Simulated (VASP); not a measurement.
These are PBE GGA, VASP's PBE PAW potentials (set 64) (plane waves; VASP) values and carry that method's errors.

VASP input:

### POSCAR
```
Cu
1.0
  0.0000000000   1.8143503952   1.8143503952
  1.8143503952   0.0000000000   1.8143503952
  1.8143503952   1.8143503952   0.0000000000
Cu
1
Cart
  0.0000000000   0.0000000000   0.0000000000
```

KPOINTS:
```
Automatic mesh
0
Gamma
17 17 17
0 0 0
```

**INCAR**
```
SYSTEM = Cu
PREC = Accurate
ENCUT = 500
EDIFF = 1E-6
NELM = 100
ALGO = Normal
LREAL = .FALSE.
LASPH = .TRUE.
ISMEAR = 1
SIGMA = 0.1
GGA = PE
LMAXMIX = 4
LWAVE = .FALSE.
LCHARG = .FALSE.
IBRION = 2
ISIF = 3
NSW = 40
EDIFFG = -0.02
```

POTCAR, in this order: Cu (PBE.64 set). Program: vasp_std.

Output of the run:

**OSZICAR**
```
       N       E                     dE             d eps       ncg     rms          rms(c)
DAV:   1     0.341825839934E+02    0.34183E+02   -0.56261E+03  3090   0.197E+03
DAV:   2    -0.423636516188E+01   -0.38419E+02   -0.36465E+02  2982   0.190E+02
DAV:   3    -0.462438810370E+01   -0.38802E+00   -0.38713E+00  3577   0.281E+01
DAV:   4    -0.462730514252E+01   -0.29170E-02   -0.29167E-02  3627   0.218E+00
DAV:   5    -0.462733902103E+01   -0.33879E-04   -0.33879E-04  3569   0.188E-01    0.766E+00
DAV:   6    -0.410992786945E+01    0.51741E+00   -0.17105E+01  3141   0.958E+01    0.397E+00
DAV:   7    -0.373828821926E+01    0.37164E+00   -0.27069E+00  3164   0.379E+01    0.594E-01
DAV:   8    -0.372714406712E+01    0.11144E-01   -0.49325E-03  3264   0.110E+00    0.277E-01
DAV:   9    -0.372577464157E+01    0.13694E-02   -0.96218E-03  3371   0.210E+00    0.271E-02
DAV:  10    -0.372577936843E+01   -0.47269E-05   -0.27042E-05  4339   0.929E-02    0.111E-02
DAV:  11    -0.372577744815E+01    0.19203E-05   -0.31023E-06  2749   0.387E-02    0.360E-04
DAV:  12    -0.372577755426E+01   -0.10611E-06   -0.41503E-08  1628   0.276E-03
   1 F= -.37257776E+01 E0= -.37258612E+01  d E =-.372578E+01
       N       E                     dE             d eps       ncg     rms          rms(c)
DAV:   1    -0.372780860664E+01   -0.20312E-02   -0.39215E-02  3119   0.510E+00    0.371E-01
DAV:   2    -0.372648696579E+01    0.13216E-02   -0.31355E-02  3120   0.399E+00    0.151E-01
DAV:   3    -0.372584109712E+01    0.64587E-03   -0.50838E-03  3093   0.165E+00    0.526E-02
DAV:   4    -0.372578879714E+01    0.52300E-04   -0.74611E-05  4051   0.111E-01    0.234E-03
DAV:   5    -0.372578909346E+01   -0.29632E-06   -0.30033E-07  1814   0.883E-03
   2 F= -.37257891E+01 E0= -.37258725E+01  d E =-.115392E-04
```

**OUTCAR**
```
------------------------ aborting loop because EDIFF is reached ----------------------------------------
  FORCE on cell =-STRESS in cart. coord.  units (eV):
  Direction    XX          YY          ZZ          XY          YZ          ZX
  --------------------------------------------------------------------------------------
  Total       -0.0056699     -0.0056699     -0.0056699      0.0000000      0.0000000      0.0000000
  in kB       -0.7582857     -0.7582857     -0.7582857      0.0000000      0.0000000      0.0000000
  external PRESSURE =      -0.7582857 kB  Pullay stress =       0.0000000 kB
  volume of cell :       11.98
      direct lattice vectors                 reciprocal lattice vectors
    -0.000000000  1.816106192  1.816106192    -0.275314297  0.275314297  0.275314297
     1.816106192  0.000000000  1.816106192     0.275314297 -0.275314297  0.275314297
     1.816106192  1.816106192 -0.000000000     0.275314297  0.275314297 -0.275314297
 POSITION                                       TOTAL-FORCE (eV/Angst)
 -----------------------------------------------------------------------------------
      1.81611      0.00000      1.81611         0.000000      0.000000      0.000000
 -----------------------------------------------------------------------------------
    total drift:                               -0.000000     -0.000000     -0.000000
  FREE ENERGIE OF THE ION-ELECTRON SYSTEM (eV)
  ---------------------------------------------------
  free  energy   TOTEN  =        -3.7257890935 eV

  energy  without entropy=       -3.7260393820  energy(sigma->0) =       -3.72587252

 reached required accuracy - stopping structural energy minimisation
```
(Selected blocks of OUTCAR.)

**CONTCAR**
```
Cu
   1.00000000000000
    -0.0000000000000000    1.8161061920347434    1.8161061920347434
     1.8161061920347434    0.0000000000000000    1.8161061920347434
     1.8161061920347434    1.8161061920347434   -0.0000000000000000
  Cu
     1
Direct
     0.0000000000000000    1.0000000000000000    0.0000000000000000
```

### OUTCAR
```
 val. band max:        7.3831843215   @ k =  -0.4706   0.1176   0.0588

 cond. band min:       7.5052698058   @ k =  -0.3529   0.1765   0.0000


 Fermi energy:         7.4933587296

 k-point     1 :       0.0000    0.0000    0.0000
  band No.  band energies     occupation
      1      -1.8339      2.00000
      2       4.4154      2.00000
      3       4.4154      2.00000
      4       4.4154      2.00000
      5       5.2187      2.00000
      6       5.2187      2.00000
      7      29.8900      0.00000
      8      32.4227      0.00000
      9      32.4228      0.00000

 k-point     2 :       0.0588    0.0000    0.0000
  band No.  band energies     occupation
      1      -1.7091      2.00000
      2       4.3893      2.00000
      3       4.4387      2.00000
      4       4.4387      2.00000
      5       5.2094      2.00000
      6       5.2094      2.00000
      7      29.1195      0.00000
      8      31.0244      0.00000
      9      32.0211      0.00000

 k-point     3 :       0.1176    0.0000    0.0000
  band No.  band energies     occupation
      1      -1.3392      2.00000
      2       4.3194      2.00000
      3       4.4982      2.00000
      4       4.4982      2.00000
      5       5.1919      2.00000
      6       5.1919      2.00000
      7      26.4376      0.00000
      8      30.5145      0.00000
      9      31.3111      0.00000

 k-point     4 :       0.1765    0.0000    0.0000
  band No.  band energies     occupation
      1      -0.7405      2.00000
      2       4.2312      2.00000
      3       4.5587      2.00000
      4       4.5587      2.00000
      5       5.1984      2.00000
      6       5.1984      2.00000
      7      23.4029      0.00000
      8      30.2437      0.00000
      9      30.6525      0.00000

 k-point     5 :       0.2353    0.0000    0.0000
  band No.  band energies     occupation
      1       0.0493      2.00000
      2       4.1721      2.00000
      3       4.5735      2.00000
...
```

The system is elemental Cu, a metal, in the fcc structure. The "val. band max" and "cond. band min" in OUTCAR are levels at points of the k-mesh, not the edges of a band gap. This run relaxes it. Symmetry was kept, so distortions that lower it aren't found.
